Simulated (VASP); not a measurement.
Input of a VASP 6.6.1 run:

Contents of INCAR:

```
PREC = Normal ; ENCUT = 520
EDIFF = 1E-4 ; ISMEAR = 0
SIGMA = 0.15 ; LREAL = F
LASPH = T ; NELM = 60
ALGO = Fast ; ISIF = 3
LWAVE = F ; LCHARG = F
GGA = PE ; IBRION = 2
NSW = 24 ; EDIFFG = -0.08
```

KPOINTS

```
Automatic mesh
0
Gamma
  6 6 3
```

POSCAR

```
Ti2BN
1.0
    2.6201062300      0.0000000000      0.0000000000
    0.0000000000      2.6201062300      0.0000000000
    0.0000000000      0.0000000000      5.8421871000
Ti B N
2 1 1
Direct
    0.0000000000      0.0000000000      0.7228378100
    0.0000000000      0.0000000000      0.2771621900
    0.5000000000      0.5000000000      0.5000000000
    0.5000000000      0.5000000000      0.0000000000
```

Potentials or basis: VASP PAW PBE potentials, release 64 (Ti_sv, B, N).

Command:

```console
$ cat potpaw_PBE.64/Ti_sv/POTCAR potpaw_PBE.64/B/POTCAR potpaw_PBE.64/N/POTCAR > POTCAR
$ mpirun -np 1 vasp_std > vasp.out
```

Question: Estimate the space group after relaxing (to 0.05 Å).

Answer: P4/mmm (No. 123).

Question: What does it give for the relaxed cell?

Answer: a = 2.609 Å, b = 2.609 Å, c = 5.902 Å, α = 90.00°, β = 90.00°, γ = 90.00°.

Stress tensor (GPa, compression positive):
```
 0.69  0.00  0.00
 0.00  0.69  0.00
 0.00  0.00 -1.27
```

Caveat: the k mesh is coarse (spacing up to 0.40 Å⁻¹), so the values aren't converged.

Time and hardware: the PBE cell relaxation behind this (4 atoms in its input) took 64 s (wall time) on one MPI rank of Intel Xeon Platinum 8559C (Emerald Rapids). The host was shared, so the time is rough.
